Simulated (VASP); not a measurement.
All values below come from PBE GGA, VASP's PBE PAW potentials (set 64) (plane waves; VASP 6.6.1).

VASP input:

File KPOINTS:
```
Automatic mesh
0
Gamma
2 2 2
0 0 0
```

INCAR:
```
SYSTEM = Sn16
PREC = Accurate
ENCUT = 400
EDIFF = 1E-6
NELM = 100
ALGO = Normal
LREAL = Auto
LASPH = .TRUE.
ISMEAR = 0
SIGMA = 0.05
GGA = PE
LMAXMIX = 4
LWAVE = .TRUE.
LCHARG = .FALSE.
```

### POSCAR
```
Sn16
1
    0.0000000000     6.6461076135     6.6461076135
    6.6461076135     0.0000000000     6.6461076135
    6.6461076135     6.6461076135     0.0000000000
Sn
16
Direct
  0.0000000000   0.0000000000   0.0000000000
  0.1250000000   0.1250000000   0.1250000000
  1.0000000000   0.0000000000   0.5000000000
  0.1250000000   0.1250000000   0.6250000000
  0.0000000000   0.5000000000   0.0000000000
  0.1250000000   0.6250000000   0.1250000000
  1.0000000000   0.5000000000   0.5000000000
  0.1250000000   0.6250000000   0.6250000000
  0.5000000000   0.0000000000   0.0000000000
  0.6250000000   0.1250000000   0.1250000000
  0.5000000000   0.0000000000   0.5000000000
  0.6250000000   0.1250000000   0.6250000000
  0.5000000000   0.5000000000   0.0000000000
  0.6250000000   0.6250000000   0.1250000000
  0.5000000000   0.5000000000   0.5000000000
  0.6250000000   0.6250000000   0.6250000000
```

POTCAR, in this order: Sn_d (PBE.64 set). Program: vasp_std.

The run wrote:

File OUTCAR:
```
 ion  position               nearest neighbor table
   1  0.000  0.000  0.000-   2 2.88   4 2.88   6 2.88  10 2.88
   2  0.125  0.125  0.125-   1 2.88   3 2.88   5 2.88   9 2.88
   3  0.000  0.000  0.500-   2 2.88   4 2.88   8 2.88  12 2.88
   4  0.125  0.125  0.625-   1 2.88   3 2.88   7 2.88  11 2.88
   5  0.000  0.500  0.000-   2 2.88   6 2.88   8 2.88  14 2.88
   6  0.125  0.625  0.125-   1 2.88   5 2.88   7 2.88  13 2.88
   7  0.000  0.500  0.500-   4 2.88   6 2.88   8 2.88  16 2.88
   8  0.125  0.625  0.625-   3 2.88   5 2.88   7 2.88  15 2.88
   9  0.500  0.000  0.000-   2 2.88  10 2.88  12 2.88  14 2.88
  10  0.625  0.125  0.125-   1 2.88   9 2.88  11 2.88  13 2.88
  11  0.500  0.000  0.500-   4 2.88  10 2.88  12 2.88  16 2.88
  12  0.625  0.125  0.625-   3 2.88   9 2.88  11 2.88  15 2.88
  13  0.500  0.500  0.000-   6 2.88  10 2.88  14 2.88  16 2.88
  14  0.625  0.625  0.125-   5 2.88   9 2.88  13 2.88  15 2.88
  15  0.500  0.500  0.500-   8 2.88  12 2.88  14 2.88  16 2.88
  16  0.625  0.625  0.625-   7 2.88  11 2.88  13 2.88  15 2.88
  LATTYP: Found a face centered cubic cell.
 ALAT       =    13.2922152270
 Subroutine PRICEL returns following result:
  LATTYP: Found a face centered cubic cell.
 ALAT       =     6.6461076135
 Subroutine GETGRP returns: Found 48 space group operations
The static configuration has the point symmetry T_d .
 The point group associated with its full space group is O_h .
...
```

**OSZICAR**
```
       N       E                     dE             d eps       ncg     rms          rms(c)
DAV:   1     0.259548265414E+04    0.25955E+04   -0.92340E+04   812   0.207E+03
DAV:   2     0.415190855014E+03   -0.21803E+04   -0.21367E+04   804   0.598E+02
DAV:   3    -0.237265057287E+02   -0.43892E+03   -0.42041E+03   886   0.229E+02
DAV:   4    -0.593077619635E+02   -0.35581E+02   -0.34738E+02   904   0.696E+01
DAV:   5    -0.604792113425E+02   -0.11714E+01   -0.11620E+01  1024   0.122E+01    0.873E+00
DAV:   6    -0.602455548967E+02    0.23366E+00   -0.66237E-01  1114   0.303E+00    0.484E+00
DAV:   7    -0.601167105281E+02    0.12884E+00   -0.32829E-01   866   0.246E+00    0.574E-01
DAV:   8    -0.601353608652E+02   -0.18650E-01   -0.41172E-02  1058   0.711E-01    0.289E-01
DAV:   9    -0.601411180187E+02   -0.57572E-02   -0.47224E-03   852   0.241E-01    0.829E-02
DAV:  10    -0.601420760250E+02   -0.95801E-03   -0.10182E-03   860   0.975E-02    0.214E-02
DAV:  11    -0.601422469951E+02   -0.17097E-03   -0.31705E-04   844   0.444E-02    0.131E-02
DAV:  12    -0.601422595297E+02   -0.12535E-04   -0.20960E-05   736   0.162E-02    0.197E-03
DAV:  13    -0.601422598414E+02   -0.31173E-06   -0.77591E-07   542   0.330E-03
   1 F= -.60142260E+02 E0= -.60135207E+02  d E =-.141047E-01
```

**OUTCAR**
```
------------------------ aborting loop because EDIFF is reached ----------------------------------------
  FORCE on cell =-STRESS in cart. coord.  units (eV):
  Direction    XX          YY          ZZ          XY          YZ          ZX
  --------------------------------------------------------------------------------------
  Total        2.3060258      2.3060258      2.3060258     -0.0000000      0.0000000      0.0000000
  in kB        6.2927814      6.2927814      6.2927814     -0.0000000      0.0000000      0.0000000
  external PRESSURE =       6.2927814 kB  Pullay stress =       0.0000000 kB
  volume of cell :      587.13
      direct lattice vectors                 reciprocal lattice vectors
     0.000000000  6.646107613  6.646107613    -0.075232005  0.075232005  0.075232005
     6.646107613  0.000000000  6.646107613     0.075232005 -0.075232005  0.075232005
     6.646107613  6.646107613  0.000000000     0.075232005  0.075232005 -0.075232005
 POSITION                                       TOTAL-FORCE (eV/Angst)
 -----------------------------------------------------------------------------------
      0.00000      0.00000      0.00000        -0.000000     -0.000000      0.000000
      1.66153      1.66153      1.66153         0.000000      0.000000     -0.000000
      3.32305      3.32305      0.00000        -0.000000     -0.000000     -0.000000
      4.98458      4.98458      1.66153         0.000000     -0.000000     -0.000000
      3.32305      0.00000      3.32305        -0.000000     -0.000000      0.000000
      4.98458      1.66153      4.98458        -0.000000      0.000000     -0.000000
      6.64611      3.32305      3.32305         0.000000     -0.000000      0.000000
      8.30763      4.98458      4.98458        -0.000000      0.000000     -0.000000
      0.00000      3.32305      3.32305        -0.000000     -0.000000      0.000000
      1.66153      4.98458      4.98458         0.000000      0.000000     -0.000000
      3.32305      6.64611      3.32305        -0.000000     -0.000000      0.000000
      4.98458      8.30763      4.98458         0.000000      0.000000      0.000000
      3.32305      3.32305      6.64611        -0.000000     -0.000000      0.000000
      4.98458      4.98458      8.30763         0.000000      0.000000     -0.000000
      6.64611      6.64611      6.64611        -0.000000     -0.000000      0.000000
      8.30763      8.30763      8.30763         0.000000      0.000000     -0.000000
 -----------------------------------------------------------------------------------
    total drift:                                0.000000      0.000000     -0.000000
  FREE ENERGIE OF THE ION-ELECTRON SYSTEM (eV)
  ---------------------------------------------------
  free  energy   TOTEN  =       -60.1422598414 eV

  energy  without entropy=      -60.1281551018  energy(sigma->0) =      -60.13520747
```
(Selected blocks of OUTCAR.)

OUTCAR:
```
 val. band max:        4.8021929920   @ k =   0.0000   0.0000   0.0000

 cond. band min:       4.8021941988   @ k =   0.0000   0.0000   0.0000


 Fermi energy:         4.8021932936

 k-point     1 :       0.0000    0.0000    0.0000
  band No.  band energies     occupation
      1     -16.6433      2.00000
      2     -16.6433      2.00000
      3     -16.6433      2.00000
      4     -16.6433      2.00000
      5     -16.6433      2.00000
      6     -16.6433      2.00000
      7     -16.6305      2.00000
      8     -16.6305      2.00000
      9     -16.6305      2.00000
     10     -16.6305      2.00000
     11     -16.6305      2.00000
     12     -16.6305      2.00000
     13     -16.6305      2.00000
     14     -16.6305      2.00000
     15     -16.6003      2.00000
     16     -16.6003      2.00000
     17     -16.6003      2.00000
     18     -16.5772      2.00000
     19     -16.5772      2.00000
     20     -16.5772      2.00000
     21     -16.5772      2.00000
     22     -16.5507      2.00000
     23     -16.5507      2.00000
     24     -16.5291      2.00000
     25     -16.5291      2.00000
     26     -16.5291      2.00000
     27     -16.5291      2.00000
     28     -16.5291      2.00000
     29     -16.5291      2.00000
     30     -16.5009      2.00000
     31     -16.5009      2.00000
     32     -16.5009      2.00000
     33     -16.5009      2.00000
     34     -16.5009      2.00000
     35     -16.5009      2.00000
     36     -16.5009      2.00000
     37     -16.5009      2.00000
     38     -16.4203      2.00000
     39     -16.4203      2.00000
     40     -16.4203      2.00000
     41     -16.4203      2.00000
     42     -16.4203      2.00000
     43     -16.4203      2.00000
     44     -16.3518      2.00000
     45     -16.3518      2.00000
     46     -16.3518      2.00000
     47     -16.3518      2.00000
     48     -16.3518      2.00000
     49     -16.3518      2.00000
     50     -16.3486      2.00000
     51     -16.3486      2.00000
...
```

Unless said otherwise, spin-orbit coupling is left out, though it shifts the bands of the heavy elements here.

The cell is a supercell.
